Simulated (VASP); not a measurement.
VASP runs on BeTe (zinc blende) share one base input (PBE GGA, plane waves, VASP's PBE PAW potentials (set 64)) and change the settings named in each case.

### POSCAR
```
BeTe
3.9810110
  0.0000000000   0.7071068128   0.7071068128
  0.7071068128   0.0000000000   0.7071068128
  0.7071068128   0.7071068128   0.0000000000
Be Te
1 1
direct
  0.0000000000   0.0000000000   0.0000000000
  0.2500000000   0.2500000000   0.2500000000
```

### KPOINTS
```
Automatic mesh
0
Gamma
7 7 7
0 0 0
```

INCAR:
```
# general
SYSTEM =BeTe
PREC   =Accurate
ENCUT  =400
LREAL  =.FALSE.
LASPH  =.TRUE.

# electronic loop
EDIFF  =1E-6
NELM   =100
ALGO   =Normal
LMAXMIX=4

# smearing
ISMEAR =0
SIGMA  =0.05

# functional
GGA    =PE

# ions
ISIF   =2

# output
LWAVE  =.FALSE.
LCHARG =.FALSE.
```

POTCAR, in this order: Be Te (PBE.64 set). Program: vasp_std.

```tsv
change	E(σ→0) (eV/atom)
base run	-3.8096
ENCUT = 520, POTCAR Be_sv Te (PBE.64 set)	-3.8091
ENCUT = 520, POTCAR Be Te_GW (PBE.64 set)	…
ENCUT = 520	-3.8099
ENCUT = 800	-3.8100
```

Task: Some entries are withheld; supply them.

Result: 
- ENCUT = 520, POTCAR Be Te_GW (PBE.64 set), E(σ→0) (eV/atom): -3.8139

Energies of different potentials or functionals have different zeros.

The compound is BeTe in the zinc blende structure. The cell was not relaxed at this level.
